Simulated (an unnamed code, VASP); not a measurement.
# SiC ((4,0) SiC nanotube): VASP beside the unnamed code

Wanted: the spread between two codes on one cell, functional and k mesh. Of the first pair: The structure shown is the start of the unnamed-code relaxation below; VASP solves that cell, so the two are compared at the walk's first step.

Main program and level: unnamed code; plane waves, with VASP 6.6.1 beside it; PBE.

**1. The structure**

The cell holds 16 atoms: 8 Si and 8 C. Cell: a = 10.748 Å, b = 10.748 Å, c = 5.370 Å, α = 90.0°, β = 90.0°, γ = 90.0°. Vacuum lies along a and b. The structure's axis is c.

**2. The unnamed code: relaxation, PBE**

The unnamed code runs on its default PAW (the set named soft_2) files.

The two programs are compared at the cell with which this relaxation starts, whose forces are those of its first step.

input.yaml

```yaml
crystal:
  lattice:
    - [10.748, 0.0, 0.0]
    - [0.0, 10.748, 0.0]
    - [0.0, 0.0, 5.37]
  atoms:
    - { symbol: Si, position: [0.316337923, 0.499977433, 0.0] }
    - { symbol: Si, position: [0.499977433, 0.683616942, 0.0] }
    - { symbol: Si, position: [0.499977433, 0.316337923, 0.0] }
    - { symbol: Si, position: [0.683616942, 0.499977433, 0.0] }
    - { symbol: C, position: [0.316337923, 0.499977433, 0.333333333] }
    - { symbol: C, position: [0.499977433, 0.683616942, 0.333333333] }
    - { symbol: C, position: [0.499977433, 0.316337923, 0.333333333] }
    - { symbol: C, position: [0.683616942, 0.499977433, 0.333333333] }
    - { symbol: Si, position: [0.37012469, 0.629830175, 0.5] }
    - { symbol: Si, position: [0.37012469, 0.37012469, 0.5] }
    - { symbol: Si, position: [0.629830175, 0.629830175, 0.5] }
    - { symbol: Si, position: [0.629830175, 0.37012469, 0.5] }
    - { symbol: C, position: [0.37012469, 0.629830175, 0.833333333] }
    - { symbol: C, position: [0.37012469, 0.37012469, 0.833333333] }
    - { symbol: C, position: [0.629830175, 0.629830175, 0.833333333] }
    - { symbol: C, position: [0.629830175, 0.37012469, 0.833333333] }
kpoints:
  mp_grid: { grid: [1, 1, 15] }
scf:
  occupations: { method: fermi_dirac, width: 0.05 }
hamiltonian:
  xc: pbe
relax:
  cell: { fix: [a, b, alpha, beta, gamma] }
  max_steps: 45
  f_tol: 0.03
```

Command:

```
dft run input.yaml --threads 4 --pin off --max-ram 16384MiB --backend cpu --events-out ev --progress --plain --runs-dir out
```

Numbers of over 12 decimals in the logs are rounded to 6 here.

Output:

```text
Engine: dft, aarch64-unknown-linux-gnu
Pseudopotentials: kind: paw
Pseudopotential: Si, paw, valence charge 4, recommended cutoff 420 eV (normal), Si.paw
Pseudopotential: C, paw, valence charge 4, recommended cutoff 420 eV (normal), C.paw
Functional definition: PBE
  parameter kappa = 0.804
  parameter beta = 0.066725
  exchange = pbe_x(kappa = kappa, mu = beta*pi^2/3)
  correlation = pbe_c(beta = beta)
Crystal: 16 atoms, lattice volume = 620.340 Å³
Basis set: ecut = 420 eV, 12069 PW (Γ), exchange–correlation on 144×144×72 points (8 copies of the dense FFT grid, shifted against one another)
Bands: 48, of which v1, the nominal top of the filled ones, is band 32 counted from 1 (31 counted from 0)
Symmetry: 8 space group operations
Space group: P4mm (ITA 99), of the structure as read, at distance tolerance 8.5e-5 Å
k-points: 8 of 15 (time reversal used)
Non-local potential: Si, projectors of the file, l = 0: 2, l = 1: 2, l = 2: 2
Non-local potential: C, projectors of the file, l = 0: 2, l = 1: 2, l = 2: 1
PAW form: soft (Blöchl's): semilocal exchange-correlation on the pseudo side does not see the compensation charge
PAW one-centre angular grid: Si, 110 points (default); XC on 64 Gauss nodes
PAW one-centre angular grid: C, 110 points (default); XC on 64 Gauss nodes
Initial density: superposition of atomic densities (neutral atoms: chi_scale 0, normalization atom), corrected by the library's trained network
Initial wavefunctions: pseudopotential atomic-orbital guess
Functional: x = pbe(κ = 0.804, μ = 0.219515), c = pbe(β = 0.066725)
SCF iter   1: F=—  HF=-7080.882208 eV  |F-HF|=—  |Δ(HF+E_count)|=         —  Δρ=4.40e-3  dr2=1.45e-1  ethr=1.77e-3  ⟨swp⟩=8.5  Hψ=2315  notcnv=0  defer=47
preconditioner: auto → LDOS  [insulator: Δε(μ)=0.191 eV  Ē_g=9.639 eV  σ=0.050 eV  W_gap=0.51  n_scr=78 (ndim 8)  ℏωp=11.9 eV  f_vac=0.555  D(μ)=13.19/eV (n_scr^D=78)  ε∞_Penn≈2.5  β→1.0]
SCF iter   2: F=—  HF=-7080.865875 eV  |F-HF|=—  |Δ(HF+E_count)|=   1.63e-2  Δρ=1.96e-3  dr2=1.64e-2  ethr=2.26e-4  ⟨swp⟩=3.4  Hψ=766  notcnv=0  defer=57
SCF iter   3: F=—  HF=-7080.870716 eV  |F-HF|=—  |Δ(HF+E_count)|=   4.84e-3  Δρ=9.71e-4  dr2=9.38e-3  ethr=2.57e-5  ⟨swp⟩=2.0  Hψ=640  notcnv=0  defer=57
SCF iter   4: F=—  HF=-7080.869236 eV  |F-HF|=—  |Δ(HF+E_count)|=   1.48e-3  Δρ=3.06e-4  dr2=5.70e-4  ethr=1.47e-5  ⟨swp⟩=3.0  Hψ=626  notcnv=0  defer=57
SCF iter   5: F=—  HF=-7080.869320 eV  |F-HF|=—  |Δ(HF+E_count)|=   8.43e-5  Δρ=5.99e-5  dr2=3.51e-5  ethr=8.91e-7  ⟨swp⟩=2.2  Hψ=543  notcnv=0  defer=57
SCF iter   6: F=—  HF=-7080.870108 eV  |F-HF|=—  |Δ(HF+E_count)|=   7.88e-4  Δρ=1.96e-5  dr2=3.60e-6  ethr=5.48e-8  ⟨swp⟩=2.0  Hψ=588  notcnv=0  defer=57
SCF iter   7: F=—  HF=-7080.870109 eV  |F-HF|=—  |Δ(HF+E_count)|=   4.57e-7  Δρ=7.70e-6  dr2=7.00e-7  ethr=5.63e-9  ⟨swp⟩=2.0  Hψ=569  notcnv=0  defer=57
SCF iter   8: F=-7080.870109 eV  HF=-7080.870109 eV  |F-HF|=2.41e-8  |Δ(HF+E_count)|=   4.61e-8  Δρ=2.24e-6  dr2=5.43e-8  ethr=1.56e-10  ⟨swp⟩=4.0  Hψ=1667  notcnv=0
SCF 1 converged in 8 iterations: F = -7080.870109 eV  dr2 = 5.43e-8
  greatest PAW one-centre occupation: 0.662 electrons in one spin orbital (limit 2), on the C atom at site 15 (counted from 0), in its partial waves of l = 0
relax step   1: F+E_penalty+E_count = -7080.87010853 eV  Δ(F+E_penalty+E_count) = +0.000e0 eV  max|allowed force component| = 2.155e0 eV/Å  Δτ_max = 0.0000 Å  P = +3.716 GPa  Ω = 620.340 Å³  fix = [a, b, alpha, beta, gamma]  reactions: a +5.035, b +5.035 GPa  (8 SCF iters, dr2 threshold 1.00e-7 eV, accepted)
[...]
relax step   4: F+E_penalty+E_count = -7082.62918051 eV  Δ(F+E_penalty+E_count) = -1.262e-1 eV  max|allowed force component| = 6.866e-2 eV/Å  Δτ_max = 0.0481 Å  P = +0.025 GPa  Ω = 609.880 Å³  energy of the carried Pulay correction = +4.702e-3 eV  fix = [a, b, alpha, beta, gamma]  reactions: a +0.170, b +0.170 GPa  (6 SCF iters, dr2 threshold 1.60e-6 eV, accepted)
[...]
relax step   5: F+E_penalty+E_count = -7082.63197475 eV  Δ(F+E_penalty+E_count) = -2.794e-3 eV  max|allowed force component| = 2.959e-2 eV/Å  Δτ_max = 0.0048 Å  P = +0.038 GPa  Ω = 608.644 Å³  energy of the carried Pulay correction = +5.262e-3 eV  fix = [a, b, alpha, beta, gamma]  reactions: a +0.070, b +0.070 GPa  (5 SCF iters, dr2 threshold 2.95e-7 eV, accepted)
[...]
relax step   6: F+E_penalty+E_count = -7082.62740012 eV  Δ(F+E_penalty+E_count) = +4.575e-3 eV  max|allowed force component| = 2.956e-2 eV/Å  Δτ_max = 0.0000 Å  P = +0.030 GPa  Ω = 608.644 Å³  fix = [a, b, alpha, beta, gamma]  reactions: a +0.068, b +0.068 GPa  stress off target by 4.65e-2 GPa on what of the cell is left free  SCF on the basis re-selected at this cell (its energy is not comparable with the rows above)  (6 SCF iters)
basis re-selected at this cell: Δ(F+E_penalty+E_count) = +4.575e-3 eV, ΔP = -0.008 GPa vs the last step (what re-selecting the basis moved, of the pressure what is left beyond the Pulay correction that the steps carried, after the strain that the cell walked since its last selection, with what the two solves' SCF thresholds leave and, on support functions, any second-order correction that the steps lacked; it is no m [...]
SCF converged after 6 iterations
Free energy (F): -7082.627400 eV
Harris-Foulkes:  -7082.627400 eV  (|F-HF|=7.28e-12)
Internal energy: -7082.538525 eV  (E = F + TS)
E sigma→0 (E₀):  -7082.582963 eV
Entropy (-TS):   -0.088875 eV (-5.555 meV/atom)
Fermi energy:    -1.268565 eV
--- Per-component energies (eV) ---
  E_band       = -440.303207
  E_kinetic    = 1049.296754
  E_local      = -7979.364718  (includes V_loc(G=0)·N_el)
  E_nonlocal   = 419.407954
  E_hartree    = 3495.911549
  E_xc         = -826.413713
  E_vxc        = -850.282611  (∫ρ·V_xc dr)
  E_paw        = -4894.613533  (= ΣΔE_a)
  E_vpaw       = -71.183522  (= ΣTr[D̂ρ^β])
  E_aug_tail   = 0.000113  (compensation charges beyond the density's cutoff)
  E_ewald      = 1653.237069
  E_smearing   = -0.088875  (= −TS)
  E_closure    = -0.000000  (closes the sum)
  Σ components = -7082.627400   (vs F -7082.627400, Δ=0.00e0)
--- Forces (eV/Å), atoms counted from 1 ---
  atom   1  Si    -0.00944261    -0.00000000     0.02799593
  atom   2  Si     0.00000000     0.00944261     0.02799593
  atom   3  Si     0.00000000    -0.00944261     0.02799593
  atom   4  Si     0.00944261    -0.00000000     0.02799593
  atom   5  C     -0.01451718     0.00000000    -0.02899558
  atom   6  C     -0.00000000     0.01451718    -0.02899558
  atom   7  C     -0.00000000    -0.01451718    -0.02899558
  atom   8  C      0.01451718     0.00000000    -0.02899558
  atom   9  Si    -0.00753718     0.00753718     0.02956461
  atom  10  Si    -0.00753718    -0.00753718     0.02956461
  atom  11  Si     0.00753718     0.00753718     0.02956461
  atom  12  Si     0.00753718    -0.00753718     0.02956461
  atom  13  C     -0.01081505     0.01081505    -0.02855831
  atom  14  C     -0.01081505    -0.01081505    -0.02855831
  atom  15  C      0.01081505     0.01081505    -0.02855831
  atom  16  C      0.01081505    -0.01081505    -0.02855831
  max |Σ_I F_I| component: 2.66e-5 eV/Å
--- Stress (GPa, compression-positive) ---
        0.068280      -0.000000       0.000000
       -0.000000       0.068280       0.000000
        0.000000       0.000000      -0.046490
  P = ⅓ Tr σ = 0.0300 GPa (0.300 kbar)
--- Relaxed structure (5 steps of the walk, 5 accepted, 1 SCFs on fresh bases) ---
  F+E_penalty+E_count = -7082.62740012 eV   max|allowed force component| = 2.956e-2 eV/Å   (the final SCF, on the basis selected at the relaxed cell)
  cell:  # Å, volume = 608.6444 Å³
    - [10.748, 0.0, 0]
    - [0.0, 10.748, 0.0]
    - [0, 0.0, 5.268759]
  atoms:
    - { symbol: Si, position: [0.316319, 0.499977, -0.00175794] }
    - { symbol: Si, position: [0.499977, 0.683636, -0.00175794] }
    - { symbol: Si, position: [0.499977, 0.316319, -0.00175794] }
    - { symbol: Si, position: [0.683636, 0.499977, -0.00175794] }
    - { symbol: C, position: [0.296451, 0.499977, 0.335497] }
    - { symbol: C, position: [0.499977, 0.703503, 0.335497] }
    - { symbol: C, position: [0.499977, 0.296451, 0.335497] }
    - { symbol: C, position: [0.703503, 0.499977, 0.335497] }
    - { symbol: Si, position: [0.370349, 0.629606, 0.497618] }
    - { symbol: Si, position: [0.370349, 0.370349, 0.497618] }
    - { symbol: Si, position: [0.629606, 0.629606, 0.497618] }
    - { symbol: Si, position: [0.629606, 0.370349, 0.497618] }
    - { symbol: C, position: [0.356420, 0.643535, 0.835310] }
    - { symbol: C, position: [0.356420, 0.356420, 0.835310] }
    - { symbol: C, position: [0.643535, 0.643535, 0.835310] }
    - { symbol: C, position: [0.643535, 0.356420, 0.835310] }
```

Wall time 32 s (4 threads of Arm Neoverse V1, shared host); peak memory 1 GiB.

[end of part 1 of 2]

[Lines on the potential files, build, host, timing and source positions are cut from VASP's logs without a mark.]

[Logs are printed without paths, hosts, clocks, repeated set-up lines and the standing remarks that a program may print on its own settings, such as how far it seeks lower states.]

[Hosts, paths, dates, database ids (printed as entryN), source tags and the programs' standing remarks are cut or masked in the printed files.]

[VASP runs that did not converge can be left out without a line of their own.]
